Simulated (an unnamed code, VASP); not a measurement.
## One calculation of SnSeS, two programs

File INCAR:

```
SYSTEM = SnSeS
PREC = Accurate
ENCUT = 520
EDIFF = 1E-6
ISMEAR = 0
SIGMA = 0.01
LREAL = .FALSE.
LASPH = .TRUE.
NELM = 100
ALGO = Fast
ISIF = 2
LWAVE = .FALSE.
LCHARG = .TRUE.
LDIPOL = .TRUE.
IDIPOL = 3
DIPOL = 0.5 0.5 0.500
GGA = PE
IVDW = 12
LELF = .TRUE.
LVHAR = .TRUE.
LVACPOTAV = .TRUE.
NBANDS = 20
```

The input KPOINTS:

```
Automatic mesh
0
G
  12 12 1
  0 0 0
```

File POSCAR:

```
SnSeS
1.0
    3.7680000000      0.0000000000      0.0000000000
   -1.8840000000      3.2631837215      0.0000000000
    0.0000000000      0.0000000000     32.0000000000
Sn S Se
1 1 1
Direct
    0.0000000000      0.0000000000      0.5019334797
    0.3333333333      0.6666666667      0.5566638381
    0.3333333333      0.6666666667      0.4416638381
```

Input for the unnamed code:

```yaml
crystal:
  lattice:
    - [3.768, 0.0, 0.0]
    - [-1.884, 3.2631837215, 0.0]
    - [0.0, 0.0, 32.0]
  atoms:
    - { symbol: Sn, position: [0.0, 0.0, 0.5019334797] }
    - { symbol: S, position: [0.3333333333, 0.6666666667, 0.5566638381] }
    - { symbol: Se, position: [0.3333333333, 0.6666666667, 0.4416638381] }
  periodic: [true, true, false]
basis:
  ecutwfc: 420
kpoints:
  mp_grid: { grid: [12, 12, 1] }
hamiltonian:
  xc: pbe
  dispersion: d3bj
scf:
  occupations: { method: gaussian, width: 0.01 }
output:
  forces: true
  stress: true
  eigenvalues: true
```

Alike in both runs: task single point; functional PBE; dispersion D3(BJ); k mesh 12 × 12 × 1; occupations gaussian, width 0.01 eV; no spin polarisation.

|  | VASP | unnamed code |
| --- | --- | --- |
| version | VASP 6.6.1 | unnamed code |
| potentials or method | VASP PAW PBE potentials, release 64 (Sn_d, S, Se) | scalar-relativistic, plane waves, PAW |
| plane-wave cutoff (eV) | 520 | 420 |
| valence electrons in the cell | 26 | 36 |

VASP gave:

* gap on the k mesh at the Fermi level (eV): none
* rms of the force components (eV/Å): 0.772
* work function, face that differs most (eV): 6.08

**Question.** Estimate the unnamed code's values.

**Answer.** gap on the k mesh at the Fermi level (eV): none; rms of the force components (eV/Å): 0.772; work function, face that differs most (eV): 6.09.

Atom by atom the forces differ by 0.004 eV/Å (rms over components). A gap of «none» marks a metal or a gap that the smearing closes. With one functional, cell and mesh, what is left measures potentials, basis and numerics. The two sets of potentials don't hold the same shells in valence.

Time and hardware:

- unnamed code: 12 s of wall time on 1 thread of an Intel Xeon Platinum 8488C (Sapphire Rapids), started by `dft run input.yaml --threads 1 --pin off --max-ram 3072MiB --backend cpu --events-out ev --progress --plain --runs-dir out`.

Each time is that of a single run on a shared host, so it is rough. A run may also have computed things that aren't shown. The unnamed code was a development build.
